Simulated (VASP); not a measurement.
PtBr2: single point with PBEsol+U

Crystal: PtBr2.

```
Pt Br
1.0
     3.47538   -2.13048    0.00000
     3.47538    2.13048    0.00000
    -0.00342    0.00000    4.90102
Pt Br
1 2
Direct
  0.00000 0.00000 0.00000
  0.68790 0.68790 0.28890
  0.31210 0.31210 0.71110
```

The cell comes from a database or a generator and needn't be the stable form of this composition.

- Program: VASP 6.6.1
- Task: single point
- Functional: PBEsol
- Potentials or basis: VASP PAW PBE potentials, release 64 (Pt, Br)
- Cutoff: 520 eV
- k mesh: 5 × 5 × 4
- Occupations: gaussian, width 0.05 eV
- Spin: collinear spin, random start
- Starting moments: [-0.25, 0.0, 0.0] μB
- Hubbard terms: Pt d U = 3 eV
- Further INCAR settings: ALGO = Normal; EDIFF = 1e-06

- Pressure: -7.3 GPa
- Largest force: 1.409 eV/Å
- Band gap on the k mesh: none (metal or under the smearing width)
- Net moment: 0.17 μB per cell
- Site moments: Pt +0.10; Br +0.03 μB
- Valence electrons inside the program's atomic spheres: Pt 9.06; Br 4.72

Forces in eV/Å, atoms in the order of the input:
```
Pt   0.000  0.000  0.000
Br   0.107  0.000 -1.405
Br  -0.107  0.000  1.405
```

Stress tensor (GPa, compression positive):
```
-11.19   0.00   2.60
  0.00  -6.41   0.00
  2.60   0.00  -4.44
```

Levels at points of the mesh, in eV from the Fermi level:
Spin up:
| k point | band 9 | band 10 | band 11 | band 12 | band 13 | band 14 | band 15 | band 16 |
| --- | --- | --- | --- | --- | --- | --- | --- | --- |
| (0.00, 0.00, 0.00) | -2.02 | -1.84 | -1.35 | -0.84 | -0.04 | 1.70 | 4.09 | 6.37 |
| (0.00, 0.00, 0.50) | -2.80 | -2.62 | -2.09 | 0.34 | 0.71 | 3.99 | 4.53 | 6.56 |
Spin down:
```tsv
k point	band 8	band 9	band 10	band 11	band 12	band 13	band 14	band 15	band 16
(0.00, 0.00, 0.00)	-2.58	-1.98	-1.80	-1.32	-0.61	0.01	1.72	4.10	6.39
(0.00, 0.00, 0.50)	-2.92	-2.70	-2.58	-2.05	0.54	0.77	4.02	4.54	6.58
```

Eigenvalues of the final occupation matrices:
```csv
site,spin,trace,eigenvalues
site 1 d,1,4.24,0.62 0.87 0.91 0.92 0.92
site 1 d,2,4.14,0.62 0.78 0.91 0.91 0.91
```

Wall time 100 s on 1 thread of AMD EPYC 9R45 96-Core Processor (Zen 5), on a shared host, peak memory 0.21 GiB.

Caveat: the PAW data sets were made with another functional, which shifts forces and pressure a little. The state reached can hang on the start; a lower one may exist.
